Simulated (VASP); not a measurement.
A run of VASP 6.6.1 is set up as follows.

The input INCAR:

```
ALGO = Normal
EDIFF = 1E-6
ENCUT = 520
GGA = PE
ISIF = 2
ISMEAR = -1
LASPH = T
LCHARG = T
LELF = T
LREAL = F
LVHAR = T
LWAVE = F
NBANDS = 26
NELM = 100
PREC = Accurate
SIGMA = 0.05
```

The input KPOINTS:

```
k-points
0
Gamma
  3 3 3
```

Contents of POSCAR:

```
LaAl7
1.0
    1.5057040000      2.5039480000     -4.6467740000
   -2.9079800000      4.9897640000      0.0230070000
    1.4541920000      2.5157900000      4.6368710000
Al La
7 1
Direct
    0.0395507877      0.1945665612      0.2685703741
    0.0400590435      0.6721646015      0.2824490547
    0.5035722726      0.1905684954      0.7729939293
    0.5274720062      0.6641893497      0.8041535337
    0.4588134128      0.3403312436      0.1965491894
    0.4728994269      0.8154979469      0.2262240205
    0.9400446504      0.3251152416      0.7214539964
    0.9574830211      0.8264626869      0.7129766562
```

Potentials or basis: VASP PAW PBE potentials, release 64 (Al, La).

Launch:

```sh
$ cat potpaw_PBE.64/Al/POTCAR potpaw_PBE.64/La/POTCAR > POTCAR
$ mpirun -np 1 vasp_std > vasp.out
```

(1) Estimate the band gap on the k mesh.

(2) Predict the largest force.

(3) Estimate the pressure.

Results:

(1) none (metal or under the smearing width).

(2) 0.874 eV/Å.

(3) 12.9 GPa.

Caveat: the k mesh is coarse (spacing up to 0.47 Å⁻¹), so the values aren't converged.

Cost: the PBE single point behind this (8 atoms in its input) took 2 min (wall time) on one MPI rank of Intel Xeon Platinum 8375C (Ice Lake). The host was shared with other jobs.
